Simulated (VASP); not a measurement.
Level of theory: PBE GGA, VASP's PBE PAW potentials (set 64) (plane waves; VASP).

VASP input:

### INCAR
```
! general
SYSTEM = AlN
PREC   = Accurate
ENCUT  = 400
LREAL  = .FALSE.
LASPH  = .TRUE.

! electronic loop
EDIFF  = 1E-6
NELM   = 100
ALGO   = Normal

! smearing
ISMEAR = 0
SIGMA  = 0.01

! functional
GGA    = PE

! ions
ISIF   = 2

! output
LWAVE  = .FALSE.
LCHARG = .FALSE.
```

**KPOINTS**
```
K-points
0
Gamma
  9 9 9
```

File POSCAR:
```
AlN
1
    0.0000000000     2.1839950000     2.1839950000
    2.1839950000     0.0000000000     2.1839950000
    2.1839950000     2.1839950000     0.0000000000
Al N
1 1
Direct
  0.0000000000   0.0000000000   0.0000000000
  0.7500000000   0.7500000000   0.7500000000
```

POTCAR, in this order: Al N (PBE.64 set). Program: vasp_std.

The run wrote:

OUTCAR:
```
 ion  position               nearest neighbor table
   1  0.000  0.000  0.000-   2 1.89   2 1.89   2 1.89   2 1.89
   2  0.750  0.750  0.750-   1 1.89   1 1.89   1 1.89   1 1.89
  LATTYP: Found a face centered cubic cell.
 ALAT       =     4.3679900000
 Subroutine PRICEL returns:
 Original cell was already a primitive cell.
 Subroutine GETGRP returns: Found 24 space group operations
The static configuration has the point symmetry T_d .
The dynamic configuration has the point symmetry T_d .
 Subroutine INISYM returns: Found 24 space group operations
 Subroutine IBZKPT returns following result:
 Found     35 irreducible k-points:

 Following reciprocal coordinates:
            Coordinates               Weight
  0.000000  0.000000  0.000000      1.000000
  0.111111  0.000000  0.000000      8.000000
  0.222222  0.000000  0.000000      8.000000
  0.333333  0.000000  0.000000      8.000000
  0.444444  0.000000  0.000000      8.000000
  0.111111  0.111111  0.000000      6.000000
  0.222222  0.111111  0.000000     24.000000
  0.333333  0.111111  0.000000     24.000000
  0.444444  0.111111  0.000000     24.000000
 -0.444444  0.111111  0.000000     24.000000
 -0.333333  0.111111  0.000000     24.000000
 -0.222222  0.111111  0.000000     24.000000
 -0.111111  0.111111  0.000000     12.000000
  0.222222  0.222222  0.000000      6.000000
  0.333333  0.222222  0.000000     24.000000
  0.444444  0.222222  0.000000     24.000000
 -0.444444  0.222222  0.000000     24.000000
 -0.333333  0.222222  0.000000     24.000000
 -0.222222  0.222222  0.000000     12.000000
  0.333333  0.333333  0.000000      6.000000
  0.444444  0.333333  0.000000     24.000000
 -0.444444  0.333333  0.000000     24.000000
 -0.333333  0.333333  0.000000     12.000000
  0.444444  0.444444  0.000000      6.000000
 -0.444444  0.444444  0.000000     12.000000
  0.333333  0.222222  0.111111     24.000000
  0.444444  0.222222  0.111111     48.000000
 -0.444444  0.222222  0.111111     48.000000
  0.444444  0.333333  0.111111     24.000000
 -0.444444  0.333333  0.111111     48.000000
 -0.333333  0.333333  0.111111     48.000000
 -0.222222  0.333333  0.111111     24.000000
 -0.444444  0.444444  0.111111     24.000000
 -0.333333  0.444444  0.111111     24.000000
 -0.333333  0.444444  0.222222     24.000000
   k-points           NKPTS =     35   k-points in BZ     NKDIM =     35   number of bands    NBANDS=      8
   number of dos      NEDOS =    301   number of ions     NIONS =      2
   total plane-waves  NPLWV =   8000
   dimension x,y,z NGX =    20 NGY =   20 NGZ =   20
   dimension x,y,z NGXF=    40 NGYF=   40 NGZF=   40
   ions per type =               1   1
   PREC   = accura    normal or accurate (medium, high low for compatibility)
   ISTART =      0    job   : 0-new  1-cont  2-samecut
   ICHARG =      2    charge: 1-file 2-atom 10-const
   ISPIN  =      1    spin polarized calculation?
   LNONCOLLINEAR =      F non collinear calculations
   LSORBIT =      F    spin-orbit coupling
   INIWAV =      1    electr: 0-lowe 1-rand  2-diag
   ENCUT  =  400.0 eV  29.40 Ry    5.42 a.u.   5.04  5.04  5.04*2*pi/ulx,y,z
   NELM   =    100;   NELMIN=  2; NELMDL= -5     # of ELM steps
   EDIFF  = 0.1E-05   stopping-criterion for ELM
   LREAL  =      F    real-space projection
   NLSPLINE    = F    spline interpolate recip. space projectors
   LMAXMIX     =    2 max onsite mixed and CHGCAR
   VOSKOWN=      0    Vosko Wilk Nusair interpolation
   EDIFFG = 0.1E-04   stopping-criterion for IOM
   NSW    =      0    number of steps for IOM
   NBLOCK =      1;   KBLOCK =      1    inner block; outer block
   IBRION =     -1    ionic relax: 0-MD 1-quasi-New 2-CG
...
```

OSZICAR:
```
       N       E                     dE             d eps       ncg     rms          rms(c)
DAV:   1     0.188322049997E+01    0.18832E+01   -0.36324E+03   656   0.662E+02
DAV:   2    -0.168938634287E+02   -0.18777E+02   -0.17252E+02   720   0.110E+02
DAV:   3    -0.171955961304E+02   -0.30173E+00   -0.30173E+00   720   0.172E+01
DAV:   4    -0.171963135272E+02   -0.71740E-03   -0.71740E-03   800   0.773E-01
DAV:   5    -0.171963140863E+02   -0.55911E-06   -0.55911E-06   728   0.218E-02    0.856E+00
DAV:   6    -0.148569347337E+02    0.23394E+01   -0.13369E+01   560   0.227E+01    0.301E+00
DAV:   7    -0.148458486485E+02    0.11086E-01   -0.93653E-02   600   0.317E+00    0.207E+00
DAV:   8    -0.148402311261E+02    0.56175E-02   -0.17645E-02   616   0.180E+00    0.405E-01
DAV:   9    -0.148400026067E+02    0.22852E-03   -0.62892E-04   776   0.184E-01    0.214E-01
DAV:  10    -0.148401133802E+02   -0.11077E-03   -0.23337E-04   616   0.134E-01    0.311E-02
DAV:  11    -0.148401125504E+02    0.82982E-06   -0.36936E-06   672   0.148E-02
   1 F= -.14840113E+02 E0= -.14840113E+02  d E =-.809158E-57
```

**OUTCAR**
```
------------------------ aborting loop because EDIFF is reached ----------------------------------------
  FORCE on cell =-STRESS in cart. coord.  units (eV):
  Direction    XX          YY          ZZ          XY          YZ          ZX
  --------------------------------------------------------------------------------------
  Total        0.1388195      0.1388195      0.1388195      0.0000000      0.0000000     -0.0000000
  in kB       10.6751999     10.6751999     10.6751999      0.0000000      0.0000000     -0.0000000
  external PRESSURE =      10.6751999 kB  Pullay stress =       0.0000000 kB
  volume of cell :       20.83
      direct lattice vectors                 reciprocal lattice vectors
     0.000000000  2.183995000  2.183995000    -0.228938253  0.228938253  0.228938253
     2.183995000  0.000000000  2.183995000     0.228938253 -0.228938253  0.228938253
     2.183995000  2.183995000  0.000000000     0.228938253  0.228938253 -0.228938253
  FREE ENERGIE OF THE ION-ELECTRON SYSTEM (eV)
  ---------------------------------------------------
  free  energy   TOTEN  =       -14.8401125504 eV

  energy  without entropy=      -14.8401125504  energy(sigma->0) =      -14.84011255
```
(Selected blocks of OUTCAR.)

File OUTCAR:
```
 val. band max:        5.9873748009   @ k =   0.0000   0.0000   0.0000

 cond. band min:       9.4742189988   @ k =   0.4444   0.4444   0.0000


 Fermi energy:         6.0972779285

 k-point     1 :       0.0000    0.0000    0.0000
  band No.  band energies     occupation
      1      -9.0164      2.00000
      2       5.9874      2.00000
      3       5.9874      2.00000
      4       5.9874      2.00000
      5      10.1628      0.00000
      6      18.5334      0.00000
      7      18.5334      0.00000
      8      18.5334      0.00000

 k-point     2 :       0.1111    0.0000    0.0000
  band No.  band energies     occupation
      1      -8.8369      2.00000
      2       5.0008      2.00000
      3       5.9168      2.00000
      4       5.9168      2.00000
      5      10.9500      0.00000
      6      18.0675      0.00000
      7      18.6873      0.00000
      8      18.6873      0.00000

 k-point     3 :       0.2222    0.0000    0.0000
  band No.  band energies     occupation
      1      -8.3320      2.00000
      2       3.1776      2.00000
      3       5.7621      2.00000
      4       5.7621      2.00000
      5      12.1780      0.00000
      6      17.1695      0.00000
      7      18.4828      0.00000
      8      18.4828      0.00000

 k-point     4 :       0.3333    0.0000    0.0000
  band No.  band energies     occupation
      1      -7.6348      2.00000
      2       1.4203      2.00000
      3       5.6056      2.00000
      4       5.6056      2.00000
      5      12.9810      0.00000
      6      16.3852      0.00000
      7      17.7066      0.00000
      8      17.7066      0.00000

 k-point     5 :       0.4444    0.0000    0.0000
  band No.  band energies     occupation
      1      -7.0614      2.00000
      2       0.2765      2.00000
      3       5.5069      2.00000
      4       5.5069      2.00000
      5      13.3117      0.00000
      6      15.9119      0.00000
      7      17.1889      0.00000
...
```

At this cut-off the stress carries a Pulay error, which pulls relaxed volumes low.

This is zinc-blende AlN, a metastable phase; the ground state is wurtzite. The 9 9 9 mesh misses the X point, where this phase has its conduction band minimum, so the printed band edges give too wide a gap. The cell was not relaxed at this level.
